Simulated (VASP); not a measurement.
Calculation: PBE GGA, VASP's PBE PAW potentials (set 64) (plane waves; VASP 6.6.1).

Input for VASP

**KPOINTS**
```
Automatic mesh
0
Gamma
3 3 1
0 0 0
```

### POSCAR
```
Sn in layer 2 of a Ge(100) film
1
    8.1458700000     0.0000000000     0.0000000000
    0.0000000000     8.1458700000     0.0000000000
    0.0000000000     0.0000000000    31.3220000000
Ge Sn H
43 1 16
Direct
  0.9979981934   0.0000492113   0.2702754280
  0.2498977319   0.0000939018   0.3142620594
  0.2497178752   0.2482697399   0.3608231667
  0.0004257569   0.2495497137   0.4070003354
  0.9996110518   0.9999173160   0.4530980207
  0.2500324373   0.9998682991   0.4988624050
  0.2504163306   0.2503547181   0.5450054916
  0.0010405072   0.2503657857   0.5912478085
  0.9966124250   0.0000738244   0.6367726904
  0.2501609609   0.2693330509   0.7354251226
  0.9999949864   0.4999957897   0.2712119896
  0.2497659625   0.4999756946   0.3159692835
  0.2497867338   0.7518257495   0.3608333910
  0.0005212608   0.7500358150   0.4070431368
  0.0005420388   0.4997775337   0.4528255706
  0.2501307292   0.4998613440   0.4986975208
  0.2502484748   0.7493447684   0.5450087815
  0.0005792635   0.7499313972   0.5911948025
  0.0006136420   0.5000980072   0.6377774805
  0.2499654335   0.5002257543   0.6846946163
  0.2503832460   0.7311481541   0.7353103615
  0.5016733477   0.9999415698   0.2702423446
  0.7498571035   0.9994705869   0.3157408194
  0.7499410791   0.2493151167   0.3615147107
  0.4991308875   0.2494750511   0.4070109379
  0.5005884151   0.9998583405   0.4531444389
  0.7501057543   0.0002050287   0.4992955308
  0.7504558838   0.2517609959   0.5451520023
  0.4999081814   0.2505341905   0.5911921260
  0.5036868964   0.0003519761   0.6367398227
  0.7505658165   0.0001459082   0.6820120727
  0.7502585985   0.2469973692   0.7272551544
  0.4994645069   0.4999750563   0.2712547671
  0.7497531272   0.4996204463   0.3159053597
  0.7500204509   0.7496196887   0.3614920190
  0.4992079015   0.7502293781   0.4070200217
  0.4998985420   0.4998020065   0.4526592293
  0.7499911260   0.5001850077   0.4986207373
  0.7502539854   0.7487557991   0.5451433239
  0.4996191169   0.7498703539   0.5912315109
  0.4996762023   0.5002091969   0.6377920467
  0.7501624400   0.5000133426   0.6833694954
  0.7504483287   0.7527487126   0.7272096432
  0.2506425318   0.0007335851   0.6895154974
  0.9985360314   0.1509252801   0.2402430803
  0.9987559837   0.8491763751   0.2402143606
  0.4007571657   0.2800280490   0.7655999835
  0.0987205540   0.2792053332   0.7655531902
  0.9997721107   0.6501554668   0.2408785411
  0.9999713788   0.3499048201   0.2408288098
  0.4010168968   0.7211209045   0.7655666267
  0.0992998125   0.7220573080   0.7654067675
  0.5015573535   0.1509467973   0.2402421955
  0.5013272228   0.8490939270   0.2401991416
  0.8997375738   0.2438283721   0.7578980839
  0.5999454179   0.2427337900   0.7576093746
  0.5002538185   0.6500996877   0.2409074435
  0.5000635287   0.3499665622   0.2408623461
  0.8997629759   0.7560869912   0.7578200591
  0.6004499105   0.7572110598   0.7575939213
```

INCAR:
```
SYSTEM=Sn in layer 2 of a Ge(100) film
PREC=Normal; ENCUT=450; LREAL=Auto
LASPH=.TRUE.; SYMPREC=1E-4
EDIFF=1E-6; NELM=100; NELMIN=4
ALGO=Normal; LMAXMIX=4
ISMEAR=0; SIGMA=0.05
GGA=PE
LWAVE=.FALSE.; LCHARG=.FALSE.; LORBIT=11
LVHAR=.TRUE.
DIPOL=0.5 0.5 0.5
LDIPOL=.TRUE.; IDIPOL=3
```

POTCAR, in this order: Ge Sn H (PBE.64 set). Program: vasp_std. Read from the step before: WAVECAR.

What VASP printed:

File OSZICAR:
```
       N       E                     dE             d eps       ncg     rms          rms(c)
DAV:   1    -0.245595591998E+03   -0.24560E+03   -0.57076E-05  1900   0.484E-02    0.815E-03
DAV:   2    -0.245595576555E+03    0.15443E-04   -0.44085E-05  1716   0.659E-02    0.546E-03
DAV:   3    -0.245595569901E+03    0.66537E-05   -0.68732E-06  1604   0.248E-02    0.215E-03
DAV:   4    -0.245595568818E+03    0.10828E-05   -0.71238E-06  1356   0.617E-03    0.132E-03
DAV:   5    -0.245595569124E+03   -0.30558E-06   -0.13798E-06   916   0.292E-03
   1 F= -.24559557E+03 E0= -.24559557E+03  d E =-.127196E-09
```

### OUTCAR
```
------------------------ aborting loop because EDIFF is reached ----------------------------------------
  FORCE on cell =-STRESS in cart. coord.  units (eV):
  Direction    XX          YY          ZZ          XY          YZ          ZX
  --------------------------------------------------------------------------------------
  Total       13.2312388     14.6566007     -0.7139779      0.0138225      0.0194515     -0.0253330
  in kB       10.1996826     11.2984640     -0.5503905      0.0106555      0.0149948     -0.0195287
  external PRESSURE =       6.9825853 kB  Pullay stress =       0.0000000 kB
  volume of cell :     2078.38
      direct lattice vectors                 reciprocal lattice vectors
     8.145870000  0.000000000  0.000000000     0.122761596  0.000000000  0.000000000
     0.000000000  8.145870000  0.000000000     0.000000000  0.122761596  0.000000000
     0.000000000  0.000000000 31.322000000     0.000000000  0.000000000  0.031926441
 POSITION                                       TOTAL-FORCE (eV/Angst)
 -----------------------------------------------------------------------------------
      8.12956      0.00040      8.46557         0.034399     -0.006040     -0.004737
      2.03563      0.00076      9.84332        -0.004982     -0.018502      0.067448
      2.03417      2.02237     11.30170         0.005216     -0.020762      0.030457
      0.00347      2.03280     12.74806        -0.004060     -0.011141     -0.016510
      8.14270      8.14520     14.19194         0.021818     -0.003897      0.028717
      2.03673      8.14480     15.62537         0.004377     -0.004983      0.054124
      2.03986      2.03936     17.07066        -0.007386     -0.011881     -0.018574
      0.00848      2.03945     18.51906        -0.022717      0.037389     -0.006305
      8.11828      0.00060     19.94499         0.033586      0.003398     -0.005532
      2.03778      2.19395     23.03499        -0.043132      0.022539     -0.060991
      8.14583      4.07290      8.49490        -0.010323     -0.007150      0.027612
      2.03456      4.07274      9.89679        -0.010626      0.015507     -0.023482
      2.03473      6.12427     11.30202         0.004916      0.021660      0.029186
      0.00425      6.10969     12.74941        -0.009307      0.027866     -0.031455
      0.00442      4.07112     14.18340         0.002611      0.001752      0.015507
      2.03753      4.07181     15.62020         0.029643     -0.009755      0.070562
      2.03849      6.10407     17.07077        -0.001848      0.019923     -0.019585
      0.00472      6.10884     18.51740         0.014020     -0.050625      0.024994
      0.00500      4.07373     19.97647         0.014302      0.012091      0.037928
      2.03619      4.07477     21.44600         0.010397     -0.002296      0.043286
      2.03959      5.95584     23.03139        -0.011539      0.040162     -0.030476
      4.08657      8.14539      8.46453        -0.034003     -0.000438      0.006171
      6.10824      8.14156      9.88963        -0.005087      0.016742     -0.019292
      6.10892      2.03089     11.32336        -0.017482     -0.011439     -0.016238
      4.06586      2.03219     12.74840         0.014679     -0.033646     -0.032828
      4.07773      8.14472     14.19339        -0.025969     -0.004139      0.033631
      6.11026      0.00167     15.63893         0.011157      0.004553      0.021447
      6.11312      2.05081     17.07525         0.004616     -0.020757     -0.010592
      4.07219      2.04082     18.51732         0.007974      0.023052      0.027625
      4.10297      0.00287     19.94396         0.022558     -0.004060      0.006667
      6.11401      0.00119     21.36198        -0.021802     -0.020410     -0.054156
      6.11151      2.01201     22.77909        -0.009030      0.010471      0.033834
      4.06857      4.07273      8.49624         0.015811     -0.003693      0.010688
      6.10739      4.06984      9.89479        -0.003527      0.001325      0.000141
      6.10957      6.10630     11.32265        -0.010781     -0.013561     -0.000676
      4.06648      6.11127     12.74868         0.022568      0.035041     -0.043320
      4.07211      4.07132     14.17819        -0.018959      0.000056      0.055668
      6.10933      4.07444     15.61780         0.007923      0.008413      0.005805
      6.11147      6.09927     17.07498        -0.014604      0.013454     -0.022498
      4.06983      6.10835     18.51855         0.015674     -0.037248      0.015173
      4.07030      4.07464     19.97692        -0.026410     -0.009002      0.052935
      6.11073      4.07304     21.40450        -0.006579     -0.011834      0.009043
      6.11305      6.13179     22.77766        -0.007392      0.030184      0.005443
      2.04170      0.00598     21.59700        -0.018369     -0.040503      0.018358
      8.13394      1.22942      7.52489        -0.014767      0.023797     -0.034047
      8.13574      6.91728      7.52399        -0.012409     -0.015452     -0.030955
      3.26452      2.28107     23.98012         0.016493      0.037454      0.002807
      0.80416      2.27437     23.97866         0.036105      0.034471     -0.034847
      8.14401      5.29608      7.54480         0.002424      0.025538     -0.008750
      8.14564      2.85028      7.54324         0.003225     -0.016643     -0.005590
      3.26663      5.87416     23.97908        -0.000353     -0.039992     -0.012666
      0.80888      5.88178     23.97407        -0.003209     -0.040621     -0.005325
      4.08562      1.22959      7.52487         0.013580      0.020020     -0.032733
      4.08375      6.91661      7.52352         0.010993     -0.020070     -0.035520
      7.32915      1.98619     23.73888         0.013449     -0.005704     -0.031562
      4.88708      1.97728     23.72984        -0.012192     -0.002077     -0.031399
      4.07500      5.29563      7.54570        -0.004773      0.025032     -0.007743
      4.07345      2.85078      7.54429        -0.005351     -0.022040     -0.008008
      7.32935      6.15899     23.73644         0.036128      0.006678     -0.019145
      4.89119      6.16814     23.72936        -0.031677      0.001792     -0.019720
 -----------------------------------------------------------------------------------
    total drift:                               -0.037818     -0.053539     -0.167589
  FREE ENERGIE OF THE ION-ELECTRON SYSTEM (eV)
  ---------------------------------------------------
  free  energy   TOTEN  =      -245.5955691237 eV

  energy  without entropy=     -245.5955691236  energy(sigma->0) =     -245.59556912

 total charge

# of ion       s       p       d       tot
------------------------------------------
    1        1.102   1.372   0.082   2.556
    2        1.120   1.241   0.054   2.415
    3        1.127   1.218   0.055   2.400
    4        1.130   1.216   0.055   2.400
    5        1.131   1.212   0.055   2.398
    6        1.132   1.209   0.054   2.395
    7        1.131   1.210   0.054   2.395
    8        1.130   1.208   0.055   2.394
    9        1.128   1.234   0.053   2.415
   10        1.103   1.369   0.078   2.551
   11        1.101   1.372   0.082   2.555
   12        1.120   1.246   0.054   2.421
   13        1.127   1.217   0.055   2.400
   14        1.130   1.215   0.055   2.400
   15        1.131   1.214   0.055   2.400
   16        1.131   1.212   0.055   2.398
   17        1.131   1.209   0.054   2.395
   18        1.130   1.208   0.055   2.393
   19        1.128   1.206   0.054   2.388
   20        1.120   1.241   0.054   2.416
   21        1.103   1.370   0.078   2.551
   22        1.102   1.372   0.082   2.555
   23        1.120   1.243   0.054   2.416
   24        1.127   1.220   0.056   2.403
...
```
(Selected blocks of OUTCAR.)

OUTCAR:
```
 val. band max:       -0.5066871611   @ k =   0.0000   0.0000   0.0000

 cond. band min:      -0.0848845319   @ k =   0.0000   0.0000   0.0000


 Fermi energy:        -0.2945317137

 k-point     1 :       0.0000    0.0000    0.0000
  band No.  band energies     occupation
      1     -12.5198      2.00000
      2     -12.2231      2.00000
      3     -11.7656      2.00000
      4     -11.1559      2.00000
      5     -10.9041      2.00000
      6     -10.8629      2.00000
      7     -10.8071      2.00000
      8     -10.8025      2.00000
      9     -10.7990      2.00000
     10     -10.7527      2.00000
     11     -10.7143      2.00000
     12     -10.7046      2.00000
     13     -10.7018      2.00000
     14     -10.4852      2.00000
     15     -10.3707      2.00000
     16     -10.0970      2.00000
     17     -10.0117      2.00000
     18      -9.4235      2.00000
     19      -9.2676      2.00000
     20      -9.2031      2.00000
     21      -8.9281      2.00000
     22      -8.9259      2.00000
     23      -8.9235      2.00000
     24      -8.9177      2.00000
     25      -8.8803      2.00000
     26      -8.8772      2.00000
     27      -8.8733      2.00000
     28      -8.8398      2.00000
     29      -8.5491      2.00000
     30      -8.2898      2.00000
     31      -7.5519      2.00000
     32      -7.5091      2.00000
     33      -7.4524      2.00000
     34      -7.4278      2.00000
     35      -7.2200      2.00000
     36      -7.1959      2.00000
     37      -7.0823      2.00000
     38      -7.0220      2.00000
     39      -7.0049      2.00000
     40      -6.8483      2.00000
     41      -6.7794      2.00000
     42      -6.0027      2.00000
     43      -5.9309      2.00000
     44      -5.8611      2.00000
     45      -5.7909      2.00000
     46      -5.7397      2.00000
     47      -4.6768      2.00000
     48      -4.6048      2.00000
     49      -4.3981      2.00000
     50      -3.8302      2.00000
     51      -3.8148      2.00000
...
```

This is a single-point run at fixed positions: the electronic loop converged, but forces of up to 0.078 eV/Å remain, so the film is not fully relaxed.  Unless said otherwise, spin-orbit coupling is left out, though it shifts the bands of the heavy elements here.

The cell is a thin slab with vacuum, built from Ge (diamond).
